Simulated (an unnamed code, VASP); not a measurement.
**Cross-check of SiC ((7,0) SiC nanotube) between VASP and the unnamed code**

One calculation is typed for both programs; each brings its own data sets. How far apart do they land? Of the first pair: The structure shown is the start of the unnamed-code relaxation below; VASP solves that cell, so the two are compared at the walk's first step.

Method: plane waves, with VASP 6.6.1 beside it; PBE, in the unnamed code.

### 1. Starting point

The cell holds 28 atoms: 14 Si and 14 C. Cell: a = 13.708 Å, b = 13.535 Å, c = 5.370 Å, α = 90.0°, β = 90.0°, γ = 90.0°. Vacuum lies along a and b. The structure's axis is c.

### 2. The unnamed code: relaxation, PBE

The unnamed code runs on its default PAW (the set named soft_2) files.

The two programs are compared at the cell with which this relaxation starts, whose forces are those of its first step.

The input, input.yaml:

```yaml
crystal:
  lattice:
    - [13.708, 0.0, 0.0]
    - [0.0, 13.535, 0.0]
    - [0.0, 0.0, 5.37]
  atoms:
    - { symbol: Si, position: [0.272983733, 0.610723447, 0.0] }
    - { symbol: Si, position: [0.272983733, 0.389272807, 0.0] }
    - { symbol: Si, position: [0.443935761, 0.748795662, 0.0] }
    - { symbol: Si, position: [0.443935761, 0.251200591, 0.0] }
    - { symbol: Si, position: [0.657109454, 0.699518259, 0.0] }
    - { symbol: Si, position: [0.657109454, 0.300477994, 0.0] }
    - { symbol: Si, position: [0.751980673, 0.499998127, 0.0] }
    - { symbol: C, position: [0.272983733, 0.610723447, 0.333333333] }
    - { symbol: C, position: [0.272983733, 0.389272807, 0.333333333] }
    - { symbol: C, position: [0.443935761, 0.748795662, 0.333333333] }
    - { symbol: C, position: [0.443935761, 0.251200591, 0.333333333] }
    - { symbol: C, position: [0.657109454, 0.699518259, 0.333333333] }
    - { symbol: C, position: [0.657109454, 0.300477994, 0.333333333] }
    - { symbol: C, position: [0.751980673, 0.499998127, 0.333333333] }
    - { symbol: Si, position: [0.248030347, 0.499998127, 0.5] }
    - { symbol: Si, position: [0.342901566, 0.699518259, 0.5] }
    - { symbol: Si, position: [0.342901566, 0.300477994, 0.5] }
    - { symbol: Si, position: [0.556075258, 0.748795662, 0.5] }
    - { symbol: Si, position: [0.556075258, 0.251200591, 0.5] }
    - { symbol: Si, position: [0.727027287, 0.610723447, 0.5] }
    - { symbol: Si, position: [0.727027287, 0.389272807, 0.5] }
    - { symbol: C, position: [0.248030347, 0.499998127, 0.833333333] }
    - { symbol: C, position: [0.342901566, 0.699518259, 0.833333333] }
    - { symbol: C, position: [0.342901566, 0.300477994, 0.833333333] }
    - { symbol: C, position: [0.556075258, 0.748795662, 0.833333333] }
    - { symbol: C, position: [0.556075258, 0.251200591, 0.833333333] }
    - { symbol: C, position: [0.727027287, 0.610723447, 0.833333333] }
    - { symbol: C, position: [0.727027287, 0.389272807, 0.833333333] }
kpoints:
  mp_grid: { grid: [1, 1, 15] }
scf:
  occupations: { method: fermi_dirac, width: 0.05 }
hamiltonian:
  xc: pbe
relax:
  cell: { fix: [a, b, alpha, beta, gamma] }
  max_steps: 45
  f_tol: 0.03
```

The run is started by

```
> dft run input.yaml --threads 4 --pin off --max-ram 16384MiB --backend cpu --events-out ev --progress --plain --runs-dir out
```

Numbers of over 12 decimals in the logs are rounded to 6 here.

The program printed:

```text
Engine: dft, aarch64-unknown-linux-gnu
Pseudopotentials: kind: paw
Pseudopotential: Si, paw, valence charge 4, recommended cutoff 420 eV (normal), Si.paw
Pseudopotential: C, paw, valence charge 4, recommended cutoff 420 eV (normal), C.paw
Functional definition: PBE
  parameter kappa = 0.804
  parameter beta = 0.066725
  exchange = pbe_x(kappa = kappa, mu = beta*pi^2/3)
  correlation = pbe_c(beta = beta)
Crystal: 28 atoms, lattice volume = 996.338 Å³
Basis set: ecut = 420 eV, 19437 PW (Γ), exchange–correlation on 192×192×72 points (8 copies of the dense FFT grid, shifted against one another)
Bands: 84, of which v1, the nominal top of the filled ones, is band 56 counted from 1 (55 counted from 0)
Symmetry: 4 space group operations
Space group: Pmc21 (ITA 26), of the structure as read, at distance tolerance 1.0e-4 Å
k-points: 8 of 15 (time reversal used)
Non-local potential: Si, projectors of the file, l = 0: 2, l = 1: 2, l = 2: 2
Non-local potential: C, projectors of the file, l = 0: 2, l = 1: 2, l = 2: 1
PAW form: soft (Blöchl's): semilocal exchange-correlation on the pseudo side does not see the compensation charge
PAW one-centre angular grid: Si, 110 points (default); XC on 64 Gauss nodes
PAW one-centre angular grid: C, 110 points (default); XC on 64 Gauss nodes
Initial density: superposition of atomic densities (neutral atoms: chi_scale 0, normalization atom), corrected by the library's trained network
Initial wavefunctions: pseudopotential atomic-orbital guess
Functional: x = pbe(κ = 0.804, μ = 0.219515), c = pbe(β = 0.066725)
SCF iter   1: F=—  HF=-12401.884275 eV  |F-HF|=—  |Δ(HF+E_count)|=         —  Δρ=2.20e-3  dr2=3.69e-2  ethr=1.77e-3  ⟨swp⟩=10.6  Hψ=4347  notcnv=0  defer=56
preconditioner: auto → Resta (q_TF=auto, 1.895 Å⁻¹)  ε∞=2.6  [insulator: Δε(μ)=1.103 eV  Ē_g=9.815 eV  σ=0.050 eV  W_gap=1.00  n_scr=126 (ndim 8)  ℏωp=12.4 eV  f_vac=0.508  D(μ)=0.00/eV (n_scr^D=0)  ε∞_Penn≈2.6  vacuum switching on, ρ_ref=7.0e-3 e/Å³]
SCF iter   2: F=—  HF=-12401.900477 eV  |F-HF|=—  |Δ(HF+E_count)|=   1.62e-2  Δρ=1.17e-3  dr2=9.06e-3  ethr=3.30e-5  ⟨swp⟩=2.1  Hψ=1286  notcnv=0  defer=149
SCF iter   3: F=—  HF=-12401.910174 eV  |F-HF|=—  |Δ(HF+E_count)|=   9.70e-3  Δρ=2.85e-4  dr2=2.19e-3  ethr=8.09e-6  ⟨swp⟩=2.0  Hψ=883  notcnv=0  defer=149
SCF iter   4: F=—  HF=-12401.910294 eV  |F-HF|=—  |Δ(HF+E_count)|=   1.20e-4  Δρ=7.26e-5  dr2=1.11e-4  ethr=1.96e-6  ⟨swp⟩=2.0  Hψ=799  notcnv=0  defer=149
SCF iter   5: F=—  HF=-12401.910315 eV  |F-HF|=—  |Δ(HF+E_count)|=   2.04e-5  Δρ=6.09e-5  dr2=5.22e-5  ethr=9.95e-8  ⟨swp⟩=2.0  Hψ=958  notcnv=0  defer=149
SCF iter   6: F=—  HF=-12401.911288 eV  |F-HF|=—  |Δ(HF+E_count)|=   9.73e-4  Δρ=1.18e-5  dr2=2.31e-6  ethr=4.66e-8  ⟨swp⟩=2.0  Hψ=930  notcnv=0  defer=149
SCF iter   7: F=—  HF=-12401.911288 eV  |F-HF|=—  |Δ(HF+E_count)|=   4.14e-7  Δρ=8.03e-6  dr2=9.90e-7  ethr=2.06e-9  ⟨swp⟩=2.0  Hψ=952  notcnv=0  defer=149
SCF iter   8: F=-12401.911288 eV  HF=-12401.911288 eV  |F-HF|=2.83e-9  |Δ(HF+E_count)|=   1.79e-7  Δρ=1.72e-6  dr2=3.46e-8  ethr=8.93e-11  ⟨swp⟩=3.8  Hψ=2518  notcnv=0
SCF 1 converged in 8 iterations: F = -12401.911288 eV  dr2 = 3.46e-8
  greatest PAW one-centre occupation: 0.654 electrons in one spin orbital (limit 2), on the C atom at site 13 (counted from 0), in its partial waves of l = 0
relax step   1: F+E_penalty+E_count = -12401.91128826 eV  Δ(F+E_penalty+E_count) = +0.000e0 eV  max|allowed force component| = 8.231e-1 eV/Å  Δτ_max = 0.0000 Å  P = +0.919 GPa  Ω = 996.338 Å³  fix = [a, b, alpha, beta, gamma]  reactions: a +1.428, b +1.431 GPa  (8 SCF iters, dr2 threshold 1.00e-7 eV, accepted)
[...]
relax step   3: F+E_penalty+E_count = -12402.57386078 eV  Δ(F+E_penalty+E_count) = -1.088e-2 eV  max|allowed force component| = 2.894e-2 eV/Å  Δτ_max = 0.0153 Å  P = -0.011 GPa  Ω = 989.776 Å³  energy of the carried Pulay correction = +3.209e-3 eV  fix = [a, b, alpha, beta, gamma]  reactions: a -0.014, b -0.008 GPa  (7 SCF iters, dr2 threshold 6.98e-7 eV, accepted)
[...]
relax step   4: F+E_penalty+E_count = -12402.57082643 eV  Δ(F+E_penalty+E_count) = +3.034e-3 eV  max|allowed force component| = 2.903e-2 eV/Å  Δτ_max = 0.0000 Å  P = -0.015 GPa  Ω = 989.776 Å³  fix = [a, b, alpha, beta, gamma]  reactions: a -0.016, b -0.010 GPa  stress off target by 1.87e-2 GPa on what of the cell is left free  SCF on the basis re-selected at this cell (its energy is not comparable with the rows above)  (5 SCF iters)
basis re-selected at this cell: Δ(F+E_penalty+E_count) = +3.034e-3 eV, ΔP = -0.004 GPa vs the last step (what re-selecting the basis moved, of the pressure what is left beyond the Pulay correction that the steps carried, after the strain that the cell walked since its last selection, with what the two solves' SCF thresholds leave and, on support functions, any second-order correction that the steps lacked; it is no m [...]
SCF converged after 5 iterations
Free energy (F): -12402.570826 eV
Harris-Foulkes:  -12402.570826 eV  (|F-HF|=2.18e-11)
Internal energy: -12402.570823 eV  (E = F + TS)
E sigma→0 (E₀):  -12402.570825 eV
Entropy (-TS):   -0.000003 eV (-0.000 meV/atom)
Fermi energy:    -0.232931 eV
--- Per-component energies (eV) ---
  E_band       = -724.183465
  E_kinetic    = 1839.827514
  E_local      = -13602.000441  (includes V_loc(G=0)·N_el)
  E_nonlocal   = 736.034487
  E_hartree    = 5959.192633
  E_xc         = -1447.722296
  E_vxc        = -1489.675826  (∫ρ·V_xc dr)
  E_paw        = -8567.506288  (= ΣΔE_a)
  E_vpaw       = -126.754600  (= ΣTr[D̂ρ^β])
  E_aug_tail   = 0.000203  (compensation charges beyond the density's cutoff)
  E_ewald      = 2679.603365
  E_smearing   = -0.000003  (= −TS)
  E_closure    = -0.000000  (closes the sum)
  Σ components = -12402.570826   (vs F -12402.570826, Δ=0.00e0)
--- Forces (eV/Å), atoms counted from 1 ---
  atom   1  Si     0.00148183    -0.00101063     0.02882906
  atom   2  Si     0.00148183     0.00101063     0.02882906
  atom   3  Si     0.00037422    -0.00147422     0.02816146
  atom   4  Si     0.00037422     0.00147422     0.02816146
  atom   5  Si    -0.00103312    -0.00200460     0.02837932
  atom   6  Si    -0.00103312     0.00200460     0.02837932
  atom   7  Si    -0.00158020     0.00000000     0.02882485
  atom   8  C      0.00063184     0.00055052    -0.02873127
  atom   9  C      0.00063184    -0.00055052    -0.02873127
  atom  10  C      0.00052445    -0.00067758    -0.02809045
  atom  11  C      0.00052445     0.00067758    -0.02809045
  atom  12  C     -0.00096808     0.00009385    -0.02844299
  atom  13  C     -0.00096808    -0.00009385    -0.02844299
  atom  14  C     -0.00003246     0.00000000    -0.02902848
  atom  15  Si     0.00158020     0.00000000     0.02882485
  atom  16  Si     0.00103312    -0.00200460     0.02837932
  atom  17  Si     0.00103312     0.00200460     0.02837932
  atom  18  Si    -0.00037422    -0.00147422     0.02816146
  atom  19  Si    -0.00037422     0.00147422     0.02816146
  atom  20  Si    -0.00148183    -0.00101063     0.02882906
  atom  21  Si    -0.00148183     0.00101063     0.02882906
  atom  22  C      0.00003246     0.00000000    -0.02902848
  atom  23  C      0.00096808     0.00009385    -0.02844299
  atom  24  C      0.00096808    -0.00009385    -0.02844299
  atom  25  C     -0.00052445    -0.00067758    -0.02809045
  atom  26  C     -0.00052445     0.00067758    -0.02809045
  atom  27  C     -0.00063184     0.00055052    -0.02873127
  atom  28  C     -0.00063184    -0.00055052    -0.02873127
  max |Σ_I F_I| component: 1.33e-5 eV/Å
--- Stress (GPa, compression-positive) ---
       -0.015608       0.000000       0.000000
        0.000000      -0.010252       0.000000
        0.000000       0.000000      -0.018681
  P = ⅓ Tr σ = -0.0148 GPa (-0.148 kbar)
--- Relaxed structure (3 steps of the walk, 3 accepted, 1 SCFs on fresh bases) ---
  F+E_penalty+E_count = -12402.57082643 eV   max|allowed force component| = 2.903e-2 eV/Å   (the final SCF, on the basis selected at the relaxed cell)
  cell:  # Å, volume = 989.7764 Å³
    - [13.708, 0.0, 0.0]
    - [0.0, 13.535, 0.0]
    - [0.0, 0.0, 5.334636]
  atoms:
    - { symbol: Si, position: [0.273844, 0.610244, -0.000524771] }
    - { symbol: Si, position: [0.273844, 0.389756, -0.000524771] }
    - { symbol: Si, position: [0.444171, 0.747633, -0.000534764] }
    - { symbol: Si, position: [0.444171, 0.252367, -0.000534764] }
    - { symbol: Si, position: [0.656470, 0.698616, -0.000544672] }
    - { symbol: Si, position: [0.656470, 0.301384, -0.000544672] }
    - { symbol: Si, position: [0.751036, 0.5, -0.000532954] }
    - { symbol: C, position: [0.265888, 0.614134, 0.333874] }
    - { symbol: C, position: [0.265888, 0.385866, 0.333874] }
    - { symbol: C, position: [0.442203, 0.756353, 0.333861] }
    - { symbol: C, position: [0.442203, 0.243647, 0.333861] }
    - { symbol: C, position: [0.661959, 0.705595, 0.333864] }
    - { symbol: C, position: [0.661959, 0.294405, 0.333864] }
    - { symbol: C, position: [0.759894, 0.5, 0.333876] }
    - { symbol: Si, position: [0.248964, 0.5, 0.499467] }
    - { symbol: Si, position: [0.343530, 0.698616, 0.499455] }
    - { symbol: Si, position: [0.343530, 0.301384, 0.499455] }
    - { symbol: Si, position: [0.555829, 0.747633, 0.499465] }
    - { symbol: Si, position: [0.555829, 0.252367, 0.499465] }
    - { symbol: Si, position: [0.726156, 0.610244, 0.499475] }
    - { symbol: Si, position: [0.726156, 0.389756, 0.499475] }
    - { symbol: C, position: [0.240106, 0.5, 0.833876] }
    - { symbol: C, position: [0.338041, 0.705595, 0.833864] }
    - { symbol: C, position: [0.338041, 0.294405, 0.833864] }
    - { symbol: C, position: [0.557797, 0.756353, 0.833861] }
    - { symbol: C, position: [0.557797, 0.243647, 0.833861] }
    - { symbol: C, position: [0.734112, 0.614134, 0.833874] }
    - { symbol: C, position: [0.734112, 0.385866, 0.833874] }
```

Elapsed: 93 s, on 4 threads of Arm Neoverse V1, shared host; peak memory 2 GiB.

In the SCF lines HF is the Harris–Foulkes energy and dr2 the Hartree energy of the density residual, in eV; the loop may stop once dr2 is under the threshold and the program's other checks hold. Hψ counts applications of the Hamiltonian.

(Continued in part 2 of 3.)

[Lines on the potential files, build, host, timing and source positions are cut from VASP's logs without a mark.]

[Logs are printed without paths, hosts, clocks, repeated set-up lines and the standing remarks that a program may print on its own settings, such as how far it seeks lower states.]

[Hosts, paths, dates, database ids (printed as entryN), source tags and the programs' standing remarks are cut or masked in the printed files.]

[VASP runs that did not converge can be left out without a line of their own.]
